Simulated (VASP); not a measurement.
Consider the following.

```yaml
crystal:
  lattice:
    - [-1.54160, 1.54160, 4.88140]
    - [1.54160, -1.54160, 4.88140]
    - [1.54160, 1.54160, -4.88140]
  atoms:
    - { symbol: Ti, position: [0.66428, 0.66428, 0.00000] }
    - { symbol: Ti, position: [0.33572, 0.33572, 0.00000] }
    - { symbol: Pd, position: [0.00000, 0.00000, 0.00000] }
```

Level of theory: PBEsol GGA, VASP's PBE PAW potentials (set 64) (plane waves; VASP). Run with 400 eV cut-off, 16×16×16 Γ-centred mesh, tetrahedra with Blöchl corrections, potentials Ti_sv Pd.

Task: Tabulate, from about 10 eV below the Fermi level up to it, the total density of states (states/eV per cell) against energy (eV; zero at the valence-band maximum or, without a gap, the Fermi level).

Result: 
| E (eV) | DOS (states/eV) |
|---|---|
| -9.97 | 0.00 |
| -9.67 | 0.00 |
| -9.27 | 0.00 |
| -8.97 | 0.00 |
| -8.58 | 0.00 |
| -8.28 | 0.00 |
| -7.88 | 0.00 |
| -7.58 | 0.00 |
| -7.18 | 0.00 |
| -6.89 | 0.11 |
| -6.49 | 0.21 |
| -6.19 | 0.30 |
| -5.79 | 0.45 |
| -5.49 | 0.56 |
| -5.19 | 1.49 |
| -4.80 | 6.05 |
| -4.50 | 4.73 |
| -4.10 | 6.82 |
| -3.80 | 6.56 |
| -3.40 | 4.73 |
| -3.10 | 1.79 |
| -2.71 | 1.21 |
| -2.41 | 1.10 |
| -2.01 | 1.15 |
| -1.71 | 1.31 |
| -1.31 | 2.71 |
| -1.01 | 4.64 |
| -0.72 | 4.26 |
| -0.32 | 2.53 |
| -0.02 | 1.84 |
Within 2 eV below the Fermi level the largest weight inside VASP's projection spheres is Ti d, then Pd d.

The structure comes from a computed database's Ti2Pd entry (I4/mmm); how it stands against other phases isn't given here. It was relaxed first.
